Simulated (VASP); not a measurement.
Level of theory: PBE GGA, VASP's PBE PAW potentials (set 64) (plane waves; VASP 6.6.1).

VASP input:

KPOINTS:
```
Automatic mesh
0
Gamma
8 8 1
0 0 0
```

**INCAR**
```
ALGO = Normal
EDIFF = 1E-6
ENCUT = 300
GGA = PE
ISIF = 2
ISMEAR = 1
LASPH = .TRUE.
LCHARG = .FALSE.
LMAXMIX = 4
LREAL = .FALSE.
LWAVE = .FALSE.
NELM = 100
PREC = Accurate
SIGMA = 0.272
SYSTEM = MgI2
```

POSCAR:
```
MgI2
1
    4.1015540000     0.0000000000     0.0000000000
   -2.0507770000     3.5520500000     0.0000000000
    0.0000000000     0.0000000000    17.3351160000
Mg I
1 2
Direct
  0.0000000000   0.0000000000   0.5000000000
  0.3333330000   0.6666670000   0.5961950000
  0.6666670000   0.3333330000   0.4038050000
```

POTCAR, in this order: Mg I (PBE.64 set). Program: vasp_std.

The resulting files:

**OUTCAR**
```
 ion  position               nearest neighbor table
   1  0.000  0.000  0.500-   2 2.90   3 2.90   3 2.90   2 2.90   3 2.90   2 2.90
   2  0.333  0.667  0.596-   1 2.90   1 2.90   1 2.90
   3  0.667  0.333  0.404-   1 2.90   1 2.90   1 2.90
  LATTYP: Found a hexagonal cell.
 ALAT       =     4.1015540000
 C/A-ratio  =     4.2264751360
 Subroutine PRICEL returns:
 Original cell was already a primitive cell.
 Subroutine GETGRP returns: Found 12 space group operations
The static configuration has the point symmetry D_3d.
The dynamic configuration has the point symmetry D_3d.
 Subroutine INISYM returns: Found 12 space group operations
 Subroutine IBZKPT returns following result:
 Found     10 irreducible k-points:

 Following reciprocal coordinates:
            Coordinates               Weight
  0.000000  0.000000  0.000000      1.000000
  0.125000  0.000000  0.000000      6.000000
  0.250000  0.000000  0.000000      6.000000
  0.375000 -0.000000  0.000000      6.000000
  0.500000  0.000000  0.000000      3.000000
  0.125000  0.125000  0.000000      6.000000
  0.250000  0.125000  0.000000     12.000000
  0.375000  0.125000  0.000000     12.000000
  0.250000  0.250000  0.000000      6.000000
  0.375000  0.250000  0.000000      6.000000
   k-points           NKPTS =     10   k-points in BZ     NKDIM =     10   number of bands    NBANDS=     12
   number of dos      NEDOS =    301   number of ions     NIONS =      3
   total plane-waves  NPLWV =  56448
   dimension x,y,z NGX =    24 NGY =   24 NGZ =   98
   dimension x,y,z NGXF=    48 NGYF=   48 NGZF=  196
   ions per type =               1   2
   PREC   = accura    normal or accurate (medium, high low for compatibility)
   ISTART =      0    job   : 0-new  1-cont  2-samecut
   ICHARG =      2    charge: 1-file 2-atom 10-const
   ISPIN  =      1    spin polarized calculation?
   LNONCOLLINEAR =      F non collinear calculations
   LSORBIT =      F    spin-orbit coupling
   INIWAV =      1    electr: 0-lowe 1-rand  2-diag
   ENCUT  =  300.0 eV  22.05 Ry    4.70 a.u.   5.79  5.79 24.48*2*pi/ulx,y,z
   NELM   =    100;   NELMIN=  2; NELMDL= -5     # of ELM steps
   EDIFF  = 0.1E-05   stopping-criterion for ELM
   LREAL  =      F    real-space projection
   NLSPLINE    = F    spline interpolate recip. space projectors
   LMAXMIX     =    4 max onsite mixed and CHGCAR
   VOSKOWN=      0    Vosko Wilk Nusair interpolation
   EDIFFG = 0.1E-04   stopping-criterion for IOM
   NSW    =      0    number of steps for IOM
   NBLOCK =      1;   KBLOCK =      1    inner block; outer block
   IBRION =     -1    ionic relax: 0-MD 1-quasi-New 2-CG
   NFREE  =      0    steps in history (QN), initial steepest desc. (CG)
   ISIF   =      2    stress and relaxation
   ISYM   =      2    0-nonsym 1-usesym 2-fastsym
   TEIN   =    0.0    initial temperature
   TEBEG  =    0.0;   TEEND  =   0.0 temperature during run
   SMASS  =  -3.00    Nose mass-parameter (am)
   PSTRESS=    0.0 pullay stress
   NELECT =      16.0000    total number of electrons
   EFERMI =   0.00;   METHOD = LEGACY
   ISMEAR =     1;   SIGMA  =   0.27  broadening in eV -4-tet -1-fermi 0-gaus
   IALGO  =     38    algorithm
   LDIAG  =      T    sub-space diagonalisation (order eigenvalues)
   IMIX   =      4    mixing-type and parameters
     AMIX     =   0.40;   BMIX     =  1.00
     AMIX_MAG =   1.60;   BMIX_MAG =  1.00
     AMIN     =   0.10
   GGA     = PE    functional components
   VOSKOWN =     0    Vosko Wilk Nusair interpolation
   LHFCALC =     F    Hartree Fock is set to
   LHFONE  =     F    Hartree Fock one center treatment
   AEXX    =    0.0000 exact exchange contribution
   IVDW    =     0    specifies the selected vdW correction
   LEPSILON=     F    determine dielectric tensor
...
```

### OSZICAR
```
       N       E                     dE             d eps       ncg     rms          rms(c)
DAV:   1     0.858249705131E+02    0.85825E+02   -0.36031E+03   240   0.597E+02
DAV:   2     0.122936787777E+01   -0.84596E+02   -0.78702E+02   420   0.127E+02
DAV:   3    -0.757190230179E+01   -0.88013E+01   -0.87399E+01   288   0.504E+01
DAV:   4    -0.783293171491E+01   -0.26103E+00   -0.26072E+00   308   0.108E+01
DAV:   5    -0.784080581064E+01   -0.78741E-02   -0.78738E-02   304   0.214E+00    0.411E+00
DAV:   6    -0.772410272062E+01    0.11670E+00   -0.14851E-01   288   0.211E+00    0.279E+00
DAV:   7    -0.770594534967E+01    0.18157E-01   -0.20211E-01   288   0.248E+00    0.569E-01
DAV:   8    -0.769970807001E+01    0.62373E-02   -0.21836E-02   264   0.850E-01    0.306E-01
DAV:   9    -0.769986860895E+01   -0.16054E-03   -0.17912E-03   300   0.277E-01    0.175E-01
DAV:  10    -0.769984142119E+01    0.27188E-04   -0.14104E-04   280   0.965E-02    0.396E-02
DAV:  11    -0.769987441496E+01   -0.32994E-04   -0.61501E-05   252   0.437E-02    0.486E-02
DAV:  12    -0.769988039934E+01   -0.59844E-05   -0.50729E-06   304   0.134E-02    0.222E-02
DAV:  13    -0.769990629786E+01   -0.25899E-04   -0.31569E-06   276   0.955E-03    0.137E-02
DAV:  14    -0.769992697027E+01   -0.20672E-04   -0.34802E-06   292   0.897E-03    0.235E-02
DAV:  15    -0.769993736897E+01   -0.10399E-04   -0.20469E-06   248   0.737E-03    0.104E-02
DAV:  16    -0.769994632831E+01   -0.89593E-05   -0.62772E-07   216   0.411E-03    0.113E-02
DAV:  17    -0.769995074165E+01   -0.44133E-05   -0.20904E-07   220   0.266E-03    0.374E-04
DAV:  18    -0.769995570864E+01   -0.49670E-05   -0.76168E-08   188   0.139E-03    0.986E-04
DAV:  19    -0.769995753845E+01   -0.18298E-05   -0.26180E-08   208   0.823E-04    0.829E-04
DAV:  20    -0.769995848517E+01   -0.94672E-06   -0.18523E-08   192   0.514E-04
   1 F= -.76999585E+01 E0= -.77022832E+01  d E =0.697403E-02
```

File OUTCAR:
```
------------------------ aborting loop because EDIFF is reached ----------------------------------------
  FORCE on cell =-STRESS in cart. coord.  units (eV):
  Direction    XX          YY          ZZ          XY          YZ          ZX
  --------------------------------------------------------------------------------------
  Total        1.1917033      1.1917033      0.6873226     -0.0000000      0.0000000      0.0000000
  in kB        7.5600465      7.5600467      4.3603059     -0.0000000      0.0000000      0.0000000
  external PRESSURE =       6.4934664 kB  Pullay stress =       0.0000000 kB
  volume of cell :      252.55
      direct lattice vectors                 reciprocal lattice vectors
     4.101554000  0.000000000  0.000000000     0.243810029  0.140763784  0.000000000
    -2.050777000  3.552050000  0.000000000     0.000000000  0.281527569  0.000000000
     0.000000000  0.000000000 17.335116000     0.000000000  0.000000000  0.057686375
 POSITION                                       TOTAL-FORCE (eV/Angst)
 -----------------------------------------------------------------------------------
      0.00000      0.00000      8.66756         0.000000      0.000000      0.000000
     -0.00000      2.36803     10.33511        -0.000000     -0.000000      0.209500
      2.05078      1.18402      7.00001         0.000000      0.000000     -0.209500
 -----------------------------------------------------------------------------------
    total drift:                                0.000000     -0.000000      0.000000
  FREE ENERGIE OF THE ION-ELECTRON SYSTEM (eV)
  ---------------------------------------------------
  free  energy   TOTEN  =        -7.6999584852 eV

  energy  without entropy=       -7.7069325118  energy(sigma->0) =       -7.70228316
```
(Selected blocks of OUTCAR.)

The cell holds a wide vacuum, so values per volume refer to the whole cell.

The cell is a sheet with vacuum, built from a generated structure.
